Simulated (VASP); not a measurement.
These are modified Becke-Johnson potential (mBJ), VASP's PBE PAW potentials (set 64) (plane waves; VASP) values and carry that method's errors.

VASP ran on this input.

### KPOINTS
```
Automatic mesh
0
Gamma
2 2 2
0 0 0
```

File POSCAR:
```
In8As6Sb2
1
    0.0000000000     6.3050246938     6.3050246938
    6.3050246938     0.0000000000     6.3050246938
    6.3050246938     6.3050246938     0.0000000000
In As Sb
8 6 2
Direct
  0.0117573725   0.9960808758   0.9960808758
  0.9960808758   0.0117573725   0.4960808758
  0.9960808758   0.4960808758   0.0117573725
  0.9960808758   0.4960808758   0.4960808758
  0.4960808758   0.9960808758   0.9960808758
  0.4960808758   0.9960808758   0.5117573725
  0.4960808758   0.5117573725   0.9960808758
  0.5117573725   0.4960808758   0.4960808758
  0.1250000000   0.1250000000   0.1250000000
  0.1250000000   0.1250000000   0.6250000000
  0.1250000000   0.6250000000   0.1250000000
  0.6250000000   0.1250000000   0.6250000000
  0.6250000000   0.6250000000   0.1250000000
  0.6250000000   0.6250000000   0.6250000000
  0.1250000000   0.6250000000   0.6250000000
  0.6250000000   0.1250000000   0.1250000000
```

INCAR:
```
SYSTEM  =  In8As6Sb2
PREC  =  Accurate; ENCUT  =  400; LREAL  =  Auto
LASPH  =  .TRUE.
EDIFF  =  1E-6; NELM  =  200; ALGO  =  Normal
LMAXMIX  =  4; LMIXTAU  =  .TRUE.
ISMEAR  =  0; SIGMA  =  0.05
METAGGA  =  MBJ
ISIF  =  0
LWAVE  =  .FALSE.; LCHARG  =  .FALSE.
```

POTCAR, in this order: In_d As Sb (PBE.64 set). Program: vasp_std. Read from the step before: WAVECAR.

The resulting files:

OSZICAR:
```
       N       E                     dE             d eps       ncg     rms          rms(c)
DAV:   1     0.356057054450E+04    0.35606E+04   -0.65989E+00   662   0.145E+01    0.358E+00
DAV:   2     0.355966722514E+04   -0.90332E+00   -0.10065E+01   516   0.157E+01    0.788E+00
DAV:   3     0.355904007965E+04   -0.62715E+00   -0.29247E-01   634   0.210E+00    0.944E+00
DAV:   4     0.356040993039E+04    0.13699E+01   -0.99994E-02   614   0.256E+00    0.771E+00
DAV:   5     0.356367263962E+04    0.32627E+01   -0.21146E-01   616   0.354E+00    0.376E+00
DAV:   6     0.356402848344E+04    0.35584E+00   -0.82604E-02   566   0.161E+00    0.322E+00
DAV:   7     0.356506600367E+04    0.10375E+01   -0.80143E-02   522   0.698E-01    0.176E+00
DAV:   8     0.356523046567E+04    0.16446E+00   -0.18065E-02   550   0.374E-01    0.129E+00
DAV:   9     0.356563255818E+04    0.40209E+00   -0.14693E-02   574   0.476E-01    0.238E-01
DAV:  10     0.356555323186E+04   -0.79326E-01   -0.95896E-03   524   0.331E-01    0.927E-02
DAV:  11     0.356560183332E+04    0.48601E-01   -0.76967E-04   628   0.969E-02    0.154E-01
DAV:  12     0.356558751351E+04   -0.14320E-01   -0.17839E-04   528   0.455E-02    0.123E-01
DAV:  13     0.356559001978E+04    0.25063E-02   -0.39351E-05   548   0.193E-02    0.159E-01
DAV:  14     0.356550082988E+04   -0.89190E-01   -0.20594E-04   522   0.692E-02    0.758E-02
DAV:  15     0.356552008013E+04    0.19250E-01   -0.93056E-05   540   0.501E-02    0.680E-02
DAV:  16     0.356551539630E+04   -0.46838E-02   -0.64109E-06   430   0.125E-02    0.548E-02
DAV:  17     0.356552116236E+04    0.57661E-02   -0.28688E-06   388   0.657E-03    0.518E-02
DAV:  18     0.356551020960E+04   -0.10953E-01   -0.95344E-06   408   0.133E-02    0.251E-02
DAV:  19     0.356551275497E+04    0.25454E-02   -0.21597E-06   360   0.477E-03    0.175E-02
DAV:  20     0.356551372395E+04    0.96898E-03   -0.45622E-07   270   0.341E-03    0.112E-02
DAV:  21     0.356551398759E+04    0.26364E-03   -0.32469E-07   276   0.228E-03    0.526E-03
DAV:  22     0.356551498699E+04    0.99940E-03   -0.18651E-07   264   0.182E-03    0.259E-03
DAV:  23     0.356551536054E+04    0.37355E-03   -0.10566E-07   276   0.124E-03    0.206E-03
DAV:  24     0.356551579068E+04    0.43014E-03   -0.53489E-08   276   0.113E-03    0.125E-03
DAV:  25     0.356551597423E+04    0.18355E-03   -0.47637E-08   276   0.830E-04    0.325E-04
DAV:  26     0.356551594692E+04   -0.27310E-04   -0.27464E-08   276   0.757E-04    0.214E-04
DAV:  27     0.356551605466E+04    0.10773E-03   -0.16153E-08   276   0.514E-04    0.221E-04
DAV:  28     0.356551607967E+04    0.25013E-04   -0.11437E-08   276   0.448E-04    0.578E-04
DAV:  29     0.356551611130E+04    0.31635E-04   -0.95949E-09   276   0.348E-04    0.848E-04
DAV:  30     0.356551609227E+04   -0.19033E-04   -0.65820E-09   276   0.298E-04    0.106E-03
DAV:  31     0.356551608390E+04   -0.83757E-05   -0.50009E-09   276   0.253E-04    0.127E-03
DAV:  32     0.356551609692E+04    0.13021E-04   -0.38007E-09   276   0.227E-04    0.146E-03
DAV:  33     0.356551609486E+04   -0.20604E-05   -0.29374E-09   276   0.185E-04    0.161E-03
DAV:  34     0.356551609825E+04    0.33985E-05   -0.22974E-09   276   0.172E-04    0.175E-03
DAV:  35     0.356551609756E+04   -0.69197E-06   -0.17038E-09   276   0.140E-04
   1 F= 0.35655161E+04 E0= 0.35655166E+04  d E =-.935521E-03
```

### OUTCAR
```
------------------------ aborting loop because EDIFF is reached ----------------------------------------
  volume of cell :      501.29
      direct lattice vectors                 reciprocal lattice vectors
     0.000000000  6.305024694  6.305024694    -0.079301831  0.079301831  0.079301831
     6.305024694  0.000000000  6.305024694     0.079301831 -0.079301831  0.079301831
     6.305024694  6.305024694  0.000000000     0.079301831  0.079301831 -0.079301831
 POSITION                                       TOTAL-FORCE (eV/Angst)
 -----------------------------------------------------------------------------------
     12.56063      6.35445      6.35445         0.296108     -0.296108     -0.296108
      3.20193      9.40812      6.35445        -0.296108      0.296108     -0.296108
      3.20193      6.35445      9.40812        -0.296108     -0.296108      0.296108
      6.25560      9.40812      9.40812         0.296108      0.296108      0.296108
     12.56063      9.40812      9.40812         0.296108      0.296108      0.296108
      9.50696      6.35445      9.40812        -0.296108     -0.296108      0.296108
      9.50696      9.40812      6.35445        -0.296108      0.296108     -0.296108
      6.25560      6.35445      6.35445         0.296108     -0.296108     -0.296108
      1.57626      1.57626      1.57626        -0.000000     -0.000000     -0.000000
      4.72877      4.72877      1.57626        -0.000000     -0.000000     -0.000000
      4.72877      1.57626      4.72877        -0.000000     -0.000000     -0.000000
      4.72877      7.88128      4.72877        -0.000000     -0.000000     -0.000000
      4.72877      4.72877      7.88128        -0.000000     -0.000000     -0.000000
      7.88128      7.88128      7.88128        -0.000000     -0.000000     -0.000000
      7.88128      4.72877      4.72877        -0.000000     -0.000000      0.000000
      1.57626      4.72877      4.72877        -0.000000     -0.000000      0.000000
 -----------------------------------------------------------------------------------
    total drift:                                0.001185      0.001185      0.001185
  FREE ENERGIE OF THE ION-ELECTRON SYSTEM (eV)
  ---------------------------------------------------
  free  energy   TOTEN  =      3565.5160975628 eV

  energy  without entropy=     3565.5170330838  energy(sigma->0) =     3565.51656532

     CMBJ =    1.0000

     CMBJA=   -0.0120

     CMBJB=    1.0230

     CMBJE=    0.5000

    CMBJ =    1.2278
```
(Selected blocks of OUTCAR.)

### OUTCAR
```
 val. band max:        4.0751133075   @ k =   0.0000   0.0000   0.0000

 cond. band min:       4.2345472021   @ k =   0.0000   0.0000   0.0000


 Fermi energy:         4.1621655348

 k-point     1 :       0.0000    0.0000    0.0000
  band No.  band energies     occupation
      1     -10.8579      2.00000
      2     -10.8579      2.00000
      3     -10.8557      2.00000
      4     -10.8239      2.00000
      5     -10.8239      2.00000
      6     -10.8237      2.00000
      7     -10.8111      2.00000
      8     -10.7671      2.00000
      9     -10.7671      2.00000
     10     -10.7668      2.00000
     11     -10.7553      2.00000
     12     -10.7553      2.00000
     13     -10.7550      2.00000
     14     -10.7432      2.00000
     15     -10.7432      2.00000
     16     -10.7308      2.00000
     17     -10.7307      2.00000
     18     -10.7307      2.00000
     19     -10.7253      2.00000
     20     -10.7253      2.00000
     21     -10.7252      2.00000
     22     -10.7079      2.00000
     23     -10.7077      2.00000
     24     -10.7077      2.00000
     25     -10.6681      2.00000
     26     -10.6681      2.00000
     27     -10.6681      2.00000
     28     -10.6508      2.00000
     29     -10.6507      2.00000
     30     -10.6507      2.00000
     31     -10.6505      2.00000
     32     -10.6505      2.00000
     33     -10.6474      2.00000
     34     -10.6474      2.00000
     35     -10.6474      2.00000
     36     -10.6427      2.00000
     37     -10.6427      2.00000
     38     -10.6363      2.00000
     39     -10.6363      2.00000
     40     -10.6363      2.00000
     41      -6.9242      2.00000
     42      -5.9530      2.00000
     43      -5.9530      2.00000
     44      -5.9530      2.00000
     45      -5.5295      2.00000
     46      -5.5295      2.00000
     47      -4.6898      2.00000
     48      -4.3433      2.00000
     49      -1.1699      2.00000
     50      -1.1699      2.00000
     51      -1.1699      2.00000
...
```

mBJ is a potential without an energy functional, so only the levels count. Unless said otherwise, spin-orbit coupling is left out, though it shifts the bands of the heavy elements here.

The cell's shape comes from a PBE relaxation.
